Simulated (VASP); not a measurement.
These are r2SCAN meta-GGA, VASP's PBE PAW potentials (set 64) (plane waves; VASP) values and carry that method's errors.

Input for VASP

### INCAR
```
SYSTEM = VO
PREC = Accurate; ENCUT = 520; LREAL = .FALSE.
LASPH = .TRUE.
EDIFF = 1E-7; NELM = 100; ALGO = Normal
LMAXMIX = 4; LMIXTAU = .TRUE.
ISMEAR = -5
METAGGA = R2SCAN
MAGMOM = 0.1 2.6
ISPIN = 2
ISIF = 2
LWAVE = .FALSE.; LCHARG = .FALSE.; LORBIT = 11
NEDOS = 601
```

POSCAR:
```
VO
1
   -0.0000000000     2.1857733674     2.1857733674
    2.1857733674     0.0000000000     2.1857733674
    2.1857733674     2.1857733674     0.0000000000
O V
1 1
Direct
  1.0000000000   1.0000000000   1.0000000000
  0.5000000000   0.5000000000   0.5000000000
```

### KPOINTS
```
Automatic
0
Gamma
16 16 16
```

KPOINTS_OPT:
```
k-points along high-symmetry lines
10
Line-mode
Reciprocal
  0.000000   0.000000   0.000000 ! GAMMA
  0.500000   0.000000   0.500000 ! X

  0.500000   0.000000   0.500000 ! X
  0.625000   0.250000   0.625000 ! U

  0.375000   0.375000   0.750000 ! K
  0.000000   0.000000   0.000000 ! GAMMA

  0.000000   0.000000   0.000000 ! GAMMA
  0.500000   0.500000   0.500000 ! L

  0.500000   0.500000   0.500000 ! L
  0.500000   0.250000   0.750000 ! W

  0.500000   0.250000   0.750000 ! W
  0.500000   0.000000   0.500000 ! X
```

POTCAR, in this order: O V_sv (PBE.64 set). Program: vasp_std.

The resulting files:

### OSZICAR
```
       N       E                     dE             d eps       ncg     rms          rms(c)
DAV:   1     0.172147346846E+03    0.17215E+03   -0.11748E+04  8180   0.151E+03
DAV:   2    -0.232686281867E+02   -0.19542E+03   -0.19080E+03  8804   0.443E+02
DAV:   3    -0.310187164720E+02   -0.77501E+01   -0.76580E+01  9326   0.924E+01
DAV:   4    -0.310952490883E+02   -0.76533E-01   -0.76482E-01  8684   0.926E+00
DAV:   5    -0.310959085855E+02   -0.65950E-03   -0.65941E-03  9086   0.856E-01    0.200E+01
DAV:   6    -0.235429931621E+02    0.75529E+01   -0.27664E+01  9360   0.606E+01    0.111E+01
DAV:   7    -0.239119416471E+02   -0.36895E+00   -0.24042E+00  8198   0.221E+01    0.571E+00
DAV:   8    -0.240901701510E+02   -0.17823E+00   -0.35101E-01  8432   0.839E+00    0.348E+00
DAV:   9    -0.240865693166E+02    0.36008E-02   -0.18204E-01  8234   0.575E+00    0.181E+00
DAV:  10    -0.241103582643E+02   -0.23789E-01   -0.69358E-02  8454   0.376E+00    0.661E-01
DAV:  11    -0.241101590045E+02    0.19926E-03   -0.30799E-03  8390   0.701E-01    0.342E-01
DAV:  12    -0.241099113478E+02    0.24766E-03   -0.31508E-03  8444   0.568E-01    0.100E-01
DAV:  13    -0.241101351277E+02   -0.22378E-03   -0.10640E-04  8564   0.127E-01    0.683E-02
DAV:  14    -0.241100356257E+02    0.99502E-04   -0.28958E-05  8630   0.508E-02    0.265E-02
DAV:  15    -0.241101636959E+02   -0.12807E-03   -0.23813E-05  8156   0.590E-02    0.103E-02
DAV:  16    -0.241101263953E+02    0.37301E-04   -0.10118E-06  8774   0.124E-02    0.334E-03
DAV:  17    -0.241101297977E+02   -0.34024E-05   -0.34822E-07  6648   0.781E-03    0.278E-03
DAV:  18    -0.241101273799E+02    0.24178E-05   -0.73466E-08  5248   0.300E-03    0.110E-03
DAV:  19    -0.241101281545E+02   -0.77462E-06   -0.23223E-08  4096   0.181E-03    0.257E-04
DAV:  20    -0.241101284683E+02   -0.31373E-06   -0.27153E-09  4072   0.637E-04    0.761E-05
DAV:  21    -0.241101283368E+02    0.13143E-06   -0.36085E-10  4096   0.238E-04    0.526E-05
DAV:  22    -0.241101283599E+02   -0.23043E-07   -0.53162E-11  4072   0.913E-05
   1 F= -.24110128E+02 E0= -.24110128E+02  d E =0.000000E+00  mag=     2.9478
       N       E                     dE             ncg
```

### OUTCAR
```
------------------------ aborting loop because EDIFF is reached ----------------------------------------
  FORCE on cell =-STRESS in cart. coord.  units (eV):
  Direction    XX          YY          ZZ          XY          YZ          ZX
  --------------------------------------------------------------------------------------
  Total        0.0386907      0.0386907      0.0386907      0.0000000      0.0000000      0.0000000
  in kB        2.9680557      2.9680557      2.9680557      0.0000000      0.0000000      0.0000000
  external PRESSURE =       2.9680557 kB  Pullay stress =       0.0000000 kB
  volume of cell :       20.89
      direct lattice vectors                 reciprocal lattice vectors
     0.000000000  2.185773367  2.185773367    -0.228751987  0.228751987  0.228751987
     2.185773367  0.000000000  2.185773367     0.228751987 -0.228751987  0.228751987
     2.185773367  2.185773367  0.000000000     0.228751987  0.228751987 -0.228751987
 POSITION                                       TOTAL-FORCE (eV/Angst)
 -----------------------------------------------------------------------------------
      0.00000      0.00000      0.00000        -0.000000     -0.000000     -0.000000
      2.18577      2.18577      2.18577         0.000000      0.000000      0.000000
 -----------------------------------------------------------------------------------
    total drift:                                0.000000     -0.000000      0.000000
  FREE ENERGIE OF THE ION-ELECTRON SYSTEM (eV)
  ---------------------------------------------------
  free  energy   TOTEN  =       -24.1101283599 eV

  energy  without entropy=      -24.1101283599  energy(sigma->0) =      -24.11012836

 total charge

# of ion       s       p       d       tot
------------------------------------------
    1        1.546   3.527   0.000   5.072
    2        2.143   6.125   3.156  11.424
--------------------------------------------------
tot          3.689   9.652   3.156  16.497

 magnetization (x)

# of ion       s       p       d       tot
------------------------------------------
    1        0.003   0.081   0.000   0.084
    2        0.016   0.010   2.596   2.622
--------------------------------------------------
tot          0.019   0.091   2.596   2.706
```
(Selected blocks of OUTCAR.)

The moments were started parallel, and other spin orders were not tried in this run. For a metal the tetrahedron method with Blöchl corrections gives inexact stress and forces.

The structure comes from a measured VO entry (Fm-3m) of the Crystallography Open Database, whose conditions weren't checked. It was relaxed first, which changed the volume by +24 %.
